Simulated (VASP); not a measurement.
Level of theory: PBE GGA with D3 dispersion (Becke-Johnson damping), VASP's PBE PAW potentials (set 64) (plane waves; VASP 6.6.1).

Input for VASP

INCAR:
```
# general
SYSTEM  = V
PREC    = Accurate
ENCUT   = 520
LREAL   = .FALSE.
LASPH   = .TRUE.
ICHARG  = 11

# electronic loop
EDIFF   = 1E-7
NELM    = 100
ALGO    = Normal
LMAXMIX = 4

# smearing
ISMEAR  = 0
SIGMA   = 0.05

# functional
GGA     = PE
IVDW    = 12

# output
LWAVE   = .FALSE.
LCHARG  = .FALSE.
LORBIT  = 11
```

File POSCAR:
```
V
2.5560030
 -0.5773503456   0.5773503456   0.5773503456
  0.5773503456  -0.5773503456   0.5773503456
  0.5773503456   0.5773503456  -0.5773503456
V
1
direct
  0.0000000000   0.0000000000   0.0000000000
```

File KPOINTS:
```
k-points along high-symmetry lines
15
Line-mode
Reciprocal
  0.000000   0.000000   0.000000 ! GAMMA
  0.500000  -0.500000   0.500000 ! H

  0.500000  -0.500000   0.500000 ! H
  0.000000   0.000000   0.500000 ! N

  0.000000   0.000000   0.500000 ! N
  0.000000   0.000000   0.000000 ! GAMMA

  0.000000   0.000000   0.000000 ! GAMMA
  0.250000   0.250000   0.250000 ! P

  0.250000   0.250000   0.250000 ! P
  0.500000  -0.500000   0.500000 ! H

  0.250000   0.250000   0.250000 ! P
  0.000000   0.000000   0.500000 ! N
```

POTCAR, in this order: V_sv (PBE.64 set). Program: vasp_std. Read from the step before: CHGCAR.

The resulting files:

File OSZICAR:
```
       N       E                     dE             d eps       ncg     rms          rms(c)
DAV:   1     0.889483869404E+02    0.88948E+02   -0.76158E+03  1802   0.147E+03
DAV:   2    -0.848022524592E+01   -0.97429E+02   -0.95279E+02  1836   0.373E+02
DAV:   3    -0.988267122994E+01   -0.14024E+01   -0.13710E+01  1868   0.533E+01
DAV:   4    -0.989166588619E+01   -0.89947E-02   -0.89912E-02  1862   0.441E+00
DAV:   5    -0.989177323956E+01   -0.10735E-03   -0.10735E-03  1882   0.479E-01
DAV:   6    -0.989177576403E+01   -0.25245E-05   -0.25242E-05  1864   0.672E-02
DAV:   7    -0.989177584429E+01   -0.80262E-07   -0.80454E-07  1786   0.107E-02
   1 F= -.10604741E+02 E0= -.10600985E+02  d E =-.751078E-02
```

### OUTCAR
```
 val. band max:       10.7160324124   @ k =   0.0000   0.0000   0.0357

 cond. band min:      10.7205252400   @ k =   0.0000   0.0000   0.0000



 k-point     1 :       0.0000    0.0000    0.0000
  band No.  band energies     occupation
      1     -53.3680      2.00000
      2     -26.5872      2.00000
      3     -26.5872      2.00000
      4     -26.5872      2.00000
      5       3.6186      2.00000
      6      10.7205      0.91916
      7      10.7205      0.91913
      8      10.7205      0.91913
      9      12.8507      0.00000
     10      12.8507      0.00000

 k-point     2 :       0.0357   -0.0357    0.0357
  band No.  band energies     occupation
      1     -53.3621      2.00000
      2     -26.6065      2.00000
      3     -26.5954      2.00000
      4     -26.5954      2.00000
      5       3.7268      2.00000
      6      10.7127      1.09627
      7      10.7127      1.09626
      8      10.7594      0.22924
      9      12.7609      0.00000
     10      12.8841      0.00000

 k-point     3 :       0.0714   -0.0714    0.0714
  band No.  band energies     occupation
      1     -53.3450      2.00000
      2     -26.6616      2.00000
      3     -26.6200      2.00000
      4     -26.6200      2.00000
      5       4.0444      2.00000
      6      10.6955      1.45613
      7      10.6955      1.45612
      8      10.8749      0.00001
      9      12.4992      0.00000
     10      12.9805      0.00000

 k-point     4 :       0.1071   -0.1071    0.1071
  band No.  band energies     occupation
      1     -53.3178      2.00000
      2     -26.7451      2.00000
      3     -26.6597      2.00000
      4     -26.6597      2.00000
      5       4.5502      2.00000
      6      10.6862      1.61538
      7      10.6862      1.61537
      8      11.0630      0.00000
      9      12.0870      0.00000
     10      13.1286      0.00000

 k-point     5 :       0.1429   -0.1429    0.1429
  band No.  band energies     occupation
...
```

The density is held fixed in this step, so its total energy and stress have no physical meaning. The occupations follow from a Fermi level set on the points of the path alone, not on a full mesh, so they aren't those of the crystal. Nor are the printed valence and conduction band edges a gap: V is a metal.

The crystal is elemental V in the bcc structure. It was relaxed first, which changed the volume by -8 %. The run is not spin-polarised, so no magnetic state was tried.
